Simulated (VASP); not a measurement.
Consider the following.

```
MgH2
1.0
    4.46827     0.00000     0.00000
    0.00000     4.46827     0.00000
    0.00000     0.00000     2.98497
Mg H
2 4
Direct
  0.00000   0.00000   0.00000
  0.50000   0.50000   0.50000
  0.30443   0.30443   0.00000
  0.80443   0.19557   0.50000
  0.19557   0.80443   0.50000
  0.69557   0.69557   0.00000
```

Computed with r2SCAN meta-GGA, VASP's PBE PAW potentials (set 64) (plane waves; VASP). Numerical set-up: 400 eV cut-off, 6×6×8 Γ-centred mesh, tetrahedra with Blöchl corrections, potentials Mg H.

Tabulate the total density of states (states/eV per cell) against energy (eV; zero at the valence-band maximum or, without a gap, the Fermi level).

```
E (eV) | DOS (states/eV)
    -8.60 |  0.00
    -8.42 |  0.00
    -8.23 |  0.00
    -7.95 |  0.00
    -7.76 |  0.00
    -7.58 |  0.00
    -7.39 |  0.00
    -7.11 |  0.00
    -6.92 |  0.00
    -6.74 |  0.00
    -6.55 |  0.03
    -6.27 | ## 0.26
    -6.08 | ### 0.30
    -5.90 | ### 0.38
    -5.71 | #### 0.45
    -5.52 | #### 0.49
    -5.24 | ##### 0.56
    -5.06 | ##### 0.61
    -4.87 | ###### 0.67
    -4.68 | ###### 0.72
    -4.40 | ####### 0.80
    -4.22 | ######## 0.90
    -4.03 | ######### 1.00
    -3.84 | ######### 1.04
    -3.66 | ######### 1.08
    -3.38 | ########## 1.13
    -3.19 | ########## 1.10
    -3.00 | ########## 1.12
    -2.82 | ########### 1.23
    -2.54 | ############## 1.57
    -2.35 | ################ 1.85
    -2.16 | ############## 1.59
    -1.98 | ######### 1.05
    -1.70 | ########### 1.22
    -1.51 | ########### 1.25
    -1.32 | ############# 1.53
    -1.14 | ################ 1.86
    -0.95 | ########################### 3.06
    -0.67 | ############################## 3.40
    -0.49 | ####################### 2.63
    -0.30 | ###################### 2.54
    -0.11 | ############ 1.37
     0.17 |  0.00
     0.35 |  0.00
     0.54 |  0.00
     0.73 |  0.00
     0.91 |  0.00
     1.19 |  0.00
     1.38 |  0.00
     1.57 |  0.00
     1.75 |  0.00
     2.03 |  0.00
     2.22 |  0.00
     2.41 |  0.00
     2.59 |  0.00
     2.87 |  0.00
     3.06 |  0.00
     3.25 |  0.00
     3.43 |  0.00
     3.62 |  0.00
     3.90 |  0.00
     4.09 |  0.00
     4.27 |  0.00
     4.46 |  0.00
     4.74 | ## 0.27
     4.93 | #### 0.44
     5.11 | ##### 0.60
     5.30 | ####### 0.75
     5.49 | ########## 1.08
     5.77 | ############### 1.74
     5.95 | ################### 2.12
     6.14 | ###################### 2.47
     6.33 | ######################### 2.85
     6.61 | ################# 1.93
     6.79 | ################# 1.94
     6.98 | ################# 1.90
     7.17 | ############### 1.66
     7.45 | ############## 1.60
     7.63 | ############### 1.75
     7.82 | ############## 1.54
```
Within 2 eV below the valence-band maximum the largest weight inside VASP's projection spheres is H s.

The compound is MgH2 in the rutile structure. It was relaxed first.
